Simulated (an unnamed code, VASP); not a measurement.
# MoS2 (1T MoS2 monolayer) in two plane-wave programs, part 2 of 2

One calculation is typed for both programs; each brings its own data sets. How far apart do they land? Of the first pair: The structure shown is the end of the unnamed-code relaxation below.

VASP 6.6.1 and the unnamed code.

So far. Step 4 (Comparison): The largest component of a force difference here is 9 meV/Å. Where the cell holds vacuum, a pressure given here is an average over it and none of the material.

## Step 6: VASP: single point, PBE, start cell, pair 2

Level of this step: PBE, no spin polarisation; plane waves and PAW (Mo_sv, S) (VASP).

The same cell, functional, mesh and smearing now go to VASP, with its own data sets.

INCAR

```
SYSTEM = MoS2
PREC = Accurate
ENCUT = 400
EDIFF = 1E-06
NELM = 120
ISMEAR = -1
SIGMA = 0.05
LREAL = .FALSE.
ALGO = Normal
GGA = PE
NBANDS = 19
LASPH = .TRUE.
LORBIT = 11
LWAVE = .FALSE.
LCHARG = .FALSE.
ISIF = 2
GGA_COMPAT = .FALSE.
```

POSCAR

```
MoS2
1.0
    3.5534800000      0.0000000000      0.0000000000
   -1.7767400000      3.0774040000      0.0000000000
    0.0000000000      0.0000000000     15.9900000000
Mo S
1 2
Direct
    0.0000000000      0.0000000000      0.5000000000
    0.3333333875      0.6666667750      0.5934616635
    0.6666666125      0.3333332250      0.4065383365
```

KPOINTS

```
Automatic mesh
0
Gamma
6 6 1
0 0 0
```

The projector-augmented-wave data sets are Mo_sv and S (PBE family, release 64).

The run is started by

```
$ mpirun -np 1 vasp_std
```

Numbers of over 12 decimals in the logs are rounded to 6 here.

Output:

```text
[... set-up lines as in an earlier step ...]
 entering main loop
       N       E                     dE             d eps       ncg     rms          rms(c)
DAV:   1     0.115352121634E+03    0.11535E+03   -0.12497E+04   362   0.893E+02
DAV:   2    -0.134118954046E+02   -0.12876E+03   -0.12702E+03   341   0.206E+02
DAV:   3    -0.224794121024E+02   -0.90675E+01   -0.89938E+01   356   0.479E+01
DAV:   4    -0.226368620465E+02   -0.15745E+00   -0.15621E+00   366   0.651E+00
[...]
DAV:  20    -0.203686960471E+02   -0.27260E-05   -0.86076E-08   216   0.146E-03    0.444E-04
DAV:  21    -0.203686980459E+02   -0.19988E-05   -0.84376E-08   201   0.103E-03    0.263E-04
DAV:  22    -0.203686982798E+02   -0.23387E-06   -0.82385E-09   175   0.374E-04
   1 F= -.20368698E+02 E0= -.20364300E+02  d E =-.879699E-02
```

Hardware: 1 MPI rank of Intel Xeon Platinum 8488C (Sapphire Rapids), shared host.

From OUTCAR (step 6):

```text
  Total       -6.8995774     -6.8995776     -3.1806068     -0.0000000      0.0000000      0.0000000
  in kB      -63.2187961    -63.2187981    -29.1429632     -0.0000000      0.0000000      0.0000000
  external PRESSURE =     -51.8601858 kB  Pullay stress =       0.0000000 kB

 POSITION                                       TOTAL-FORCE (eV/Angst)
 -----------------------------------------------------------------------------------
      0.00000      0.00000      7.99500        -0.000000      0.000000      0.000000
     -0.00000      2.05160      9.48945        -0.000000     -0.000000     -1.026907
      1.77674      1.02580      6.50055         0.000000      0.000000      1.026907
 -----------------------------------------------------------------------------------
    total drift:                               -0.000000      0.000000      0.000000

  FREE ENERGIE OF THE ION-ELECTRON SYSTEM (eV)
  ---------------------------------------------------
  free  energy   TOTEN  =       -20.3686982798 eV

  energy  without entropy=      -20.3599012946  energy(sigma->0) =      -20.36429979

[... 3 further parts left out ...]
[key lines of the parts left out:]
E-fermi :  -1.4936
```

## Step 7: Side by side

What differs besides the data sets and the points named for the pairs above, as far as they apply: the cutoff is 420 eV in the unnamed code and 400 eV in VASP. Total energies have different zeros and are not compared.

Forces (eV/Å; atoms numbered as in POSCAR):

```csv
atom,"unnamed code x, y, z","VASP x, y, z"
Mo1,"0.000, 0.000, 0.000","0.000, 0.000, 0.000"
S2,"0.000, 0.000, -1.032","0.000, 0.000, -1.027"
S3,"0.000, 0.000, 1.032","0.000, 0.000, 1.027"
```

The forces differ by 2.5 meV/Å r.m.s., which is 0.5 % of the r.m.s. force of 0.484 eV/Å (both taken over all components). Where the cell holds vacuum, a pressure given here is an average over it and none of the material.

## Step 8: unnamed code: relaxation, PBE

This run makes the geometry at which the two programs are then compared.

The structure compared here is the end of the unnamed-code relaxation.

This is the run of step 5 again, met here at its other cell.

## Step 9: VASP: single point, PBE, cell relaxed in part, pair 3

The same cell, functional, mesh and smearing now go to VASP, with its own data sets.

INCAR, as its differences from that of step 6:

```diff
@@ -2,3 +2,3 @@
 PREC = Accurate
-ENCUT = 400
+ENCUT = 500
 EDIFF = 1E-06
```

POSCAR

```
MoS2
1.0
    3.1967018588      0.0000000000      0.0000000000
   -1.5983509294      2.7684250181      0.0000000000
    0.0000000000      0.0000000000     15.9900000000
Mo S
1 2
Direct
    0.0000000000      0.0000000000      0.5000000000
    0.3333333333      0.6666666667      0.5987634111
    0.6666666667      0.3333333333      0.4012365889
```

KPOINTS is that of step 6.

The run is started by

```
$ mpirun -np 1 vasp_std
```

Output:

```text
[... set-up lines as in an earlier step ...]
 entering main loop
       N       E                     dE             d eps       ncg     rms          rms(c)
DAV:   1     0.157250529946E+03    0.15725E+03   -0.13902E+04   346   0.109E+03
DAV:   2    -0.109070717873E+02   -0.16816E+03   -0.16430E+03   352   0.256E+02
DAV:   3    -0.224507443603E+02   -0.11544E+02   -0.11279E+02   325   0.569E+01
DAV:   4    -0.227092747547E+02   -0.25853E+00   -0.25701E+00   369   0.823E+00
[...]
DAV:  19    -0.210524081908E+02   -0.12623E-04   -0.73136E-07   237   0.319E-03    0.756E-04
DAV:  20    -0.210524097868E+02   -0.15960E-05   -0.12403E-07   213   0.172E-03    0.398E-04
DAV:  21    -0.210524103603E+02   -0.57350E-06   -0.31097E-08   182   0.667E-04
   1 F= -.21052410E+02 E0= -.21050624E+02  d E =-.357184E-02
```

OUTCAR, selected parts (step 9):

```text
  Total       -0.0304331     -0.0304331     -0.0504122     -0.0000000      0.0000000     -0.0000000
  in kB       -0.3445667     -0.3445667     -0.5707723     -0.0000000      0.0000000     -0.0000000
  external PRESSURE =      -0.4199686 kB  Pullay stress =       0.0000000 kB

 POSITION                                       TOTAL-FORCE (eV/Angst)
 -----------------------------------------------------------------------------------
      0.00000      0.00000      7.99500         0.000000      0.000000     -0.000000
     -0.00000      1.84562      9.57423        -0.000000     -0.000000     -0.008921
      1.59835      0.92281      6.41577         0.000000      0.000000      0.008921
 -----------------------------------------------------------------------------------
    total drift:                               -0.000000      0.000000      0.000000

  FREE ENERGIE OF THE ION-ELECTRON SYSTEM (eV)
  ---------------------------------------------------
  free  energy   TOTEN  =       -21.0524103603 eV

  energy  without entropy=      -21.0488385240  energy(sigma->0) =      -21.05062444

[... 1 part as in an earlier step ...]

[... 2 further parts left out ...]
[key lines of the parts left out:]
E-fermi :  -0.3534
```

## Step 10: Differences

Both answers:

```csv
quantity,unnamed code,VASP,difference
pressure (GPa),0.00,-0.04,+0.04
```

The largest component of a force difference here is 10 meV/Å. Where the cell holds vacuum, a pressure given here is an average over it and none of the material.

## Step 11: Summary of results

```
difference in pressure (single point, PBE, cell relaxed in part, pair 1) : 0.044 GPa
r.m.s. force difference (single point, PBE, start cell, pair 2)          : 0.51 % of the r.m.s. force
difference in pressure (single point, PBE, cell relaxed in part, pair 3) : 0.045 GPa
```

What this shows: The r.m.s. force difference is 0.51 % of the r.m.s. force (single point, PBE, start cell, pair 2), within the 3 % picked in this series as the mark of a large difference. 1 further pair of this series is not shown here. How closely two codes agree says nothing of how well the functional describes the real material.

[Lines on the potential files, build, host, timing and source positions are cut from VASP's logs without a mark.]

[Logs are printed without paths, hosts, clocks, repeated set-up lines and the standing remarks that a program may print on its own settings, such as how far it seeks lower states.]

[Hosts, paths, dates, database ids (printed as entryN), source tags and the programs' standing remarks are cut or masked in the printed files.]

[VASP runs that did not converge can be left out without a line of their own.]
